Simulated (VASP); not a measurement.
```
GdN
1.0
    0.00000     2.49000     2.49000
    2.49000     0.00000     2.49000
    2.49000     2.49000     0.00000
Gd N
1 1
Direct
  0.00000   0.00000   0.00000
  0.46988   0.53012   0.46988
```

Calculation: PBE GGA, VASP's PBE PAW potentials (set 64) (plane waves; VASP). Run with 600 eV cut-off, 12×12×12 Γ-centred mesh, first-order Methfessel-Paxton smearing of 0.10 eV, potentials Gd_3 N.

The 4f electrons are frozen in the core of the lanthanide potential, so 4f levels, which can set the real gap, and their magnetism are missing.

Question: What does the run give for the energy per atom (σ→0), largest force, band gap (on the k-mesh) with the smallest direct gap where there is one?

Answer: 
```json
{
  "band gap (on the k-mesh)": "0.13 eV",
  "smallest direct gap (on the k-mesh)": "0.25 eV",
  "energy per atom (σ→0)": "-8.076 eV/atom",
  "largest_force": "0.01229 Ry/bohr"
}
```

Total energies compare only between runs with the same potentials, cut-off and functional.

The compound is GdN in the rock salt structure. This cell was strained or had an atom moved on purpose.
